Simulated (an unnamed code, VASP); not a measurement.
# One calculation of CsRu, two programs

INCAR

```
SYSTEM = CsRu
PREC = Accurate
ENCUT = 600
EDIFF = 1E-6
ISMEAR = 0
SIGMA = 0.1
LREAL = .FALSE.
LASPH = .TRUE.
NELM = 80
ALGO = Normal
ISIF = 3
LWAVE = .FALSE.
LCHARG = .FALSE.
GGA = PE
IBRION = 2
NSW = 90
EDIFFG = -0.04
```

The input KPOINTS:

```
Automatic mesh
0
G
  4 4 4
  0 0 0
```

File POSCAR:

```
CsRu
1.0
    0.0000000000      4.0282983800      4.0282983800
    4.0282983800      0.0000000000      4.0282983800
    4.0282983800      4.0282983800      0.0000000000
Cs Ru
2 2
Direct
    0.0000000000      0.0000000000      0.0000000000
    0.2500000000      0.2500000000      0.2500000000
    0.7500000000      0.7500000000      0.7500000000
    0.5000000000      0.5000000000      0.5000000000
```

Input for the unnamed code:

```yaml
crystal:
  lattice:
    - [0.0, 4.02829838, 4.02829838]
    - [4.02829838, 0.0, 4.02829838]
    - [4.02829838, 4.02829838, 0.0]
  atoms:
    - { symbol: Cs, position: [0.0, 0.0, 0.0] }
    - { symbol: Cs, position: [0.25, 0.25, 0.25] }
    - { symbol: Ru, position: [0.75, 0.75, 0.75] }
    - { symbol: Ru, position: [0.5, 0.5, 0.5] }
basis:
  ecutwfc: 420
kpoints:
  mp_grid: { grid: [4, 4, 4] }
hamiltonian:
  xc: pbe
scf:
  occupations: { method: gaussian, width: 0.1 }
  lower_state_search: "off"
output:
  forces: true
  stress: true
  eigenvalues: true
relax:
  adjacent_minimum: "off"
  f_tol: 0.04
  max_steps: 70
  cell: { stress_tol: 0.4 }
```

Alike in both runs: task relaxation of cell and atoms; functional PBE; k mesh 4 × 4 × 4; occupations gaussian, width 0.1 eV; no spin polarisation.

|  | VASP | unnamed code |
| --- | --- | --- |
| version | VASP 6.6.1 | unnamed code |
| potentials or method | VASP PAW PBE potentials, release 64 (Cs_sv, Ru_pv) | scalar-relativistic, plane waves, PAW |
| plane-wave cutoff (eV) | 600 | 420 |
| valence electrons in the cell | 46 | 50 |

```csv
,VASP,unnamed code,unnamed code less VASP
"gap on the k mesh at the Fermi level, each at its own relaxed structure (eV)",none,none,-
relaxed volume (Å³/atom),27.20,26.68,-0.524
relaxed cell length with the largest relative difference (Å),5.359,5.324,-0.0346
energy change over the relaxation (meV/atom),-85,-98,-12.5
```

A gap of «none» marks a metal or a gap that the smearing closes. The two sets of potentials don't hold the same shells in valence.

Caveats: the volume moved by over 15 % (VASP). Spin-orbit coupling is left out, which matters for the levels of Cs.

Cost of the runs:

- unnamed code: 10 s of wall time on 1 thread of an Intel Xeon Platinum 8488C (Sapphire Rapids), started by `dft run input.yaml --threads 1 --pin off --max-ram 2048MiB --backend cpu --events-out ev --progress --plain --runs-dir out`.

Each time is that of a single run on a host shared with other jobs, which can slow it. The unnamed code's time covers its whole relaxation, of 6 steps. The unnamed code was a development build.
